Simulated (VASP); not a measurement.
VASP runs on Al$_{3}$Sc (L1_2) share one base input (PBE GGA, plane waves, VASP's PBE PAW potentials (set 64)) and change the settings named in each case.

File POSCAR:
```
Al3Sc
1
    4.1058670000     0.0000000000     0.0000000000
    0.0000000000     4.0607360000     0.0000000000
    0.0000000000     0.0000000000     4.1995770000
Sc Al
1 3
Direct
  0.0000000000   0.0000000000   0.0000000000
  0.0000000000   0.5000000000   0.5000000000
  0.5000000000   0.0000000000   0.5000000000
  0.5060260000   0.5000000000   0.0000000000
```

### INCAR
```
ALGO = Normal
EDIFF = 1E-6
ENCUT = 400
GGA = PE
ISIF = 2
ISMEAR = 1
LASPH = .TRUE.
LCHARG = .FALSE.
LMAXMIX = 4
LREAL = .FALSE.
LWAVE = .FALSE.
NELM = 100
PREC = Accurate
SIGMA = 0.1
SYSTEM = Al3Sc
```

**KPOINTS**
```
Automatic mesh
0
Gamma
7 7 7
0 0 0
```

POTCAR, in this order: Sc_sv Al (PBE.64 set). Program: vasp_std.

```tsv
change	E(σ→0) (eV/atom)	pressure (GPa)	largest force (eV/Å)	−TS (eV)
base run	-4.8190	-1.02	0.156	-0.0014
AGGAC = 0.0, GGA = BO, LUSE_VDW = .TRUE., PARAM1 = 0.1833333333, PARAM2 = 0.22	-3.0359	-1.22	0.146	-0.0007
GGA = RP	-4.5446	?	?	?
GGA = AM	-5.0648	-3.27	0.159	-0.0014
GGA = PS	-5.1801	-3.07	0.153	-0.0014
IVDW = 11	-5.0447	-3.44	0.154	-0.0014
GGA removed, LMIXTAU = .TRUE., METAGGA = R2SCAN	-8.3687	-2.38	0.166	-0.0010
```

Question: Complete the blanks.

Answer: 
- GGA = RP, pressure (GPa): 0.91
- GGA = RP, largest force (eV/Å): 0.162
- GGA = RP, −TS (eV): -0.0013

Energies of different potentials or functionals have different zeros.

Left out are runs that ran out of time, are held back, or changed the cell or the kind of run, fixed moments of cells without a moment, rows past the twelfth, gaps on odd meshes, pressures of charged cells and columns that move by less than the noise.

The compound is Al3Sc in the L1_2 structure. The cell was not relaxed at this level, it is distorted from the ideal structure.
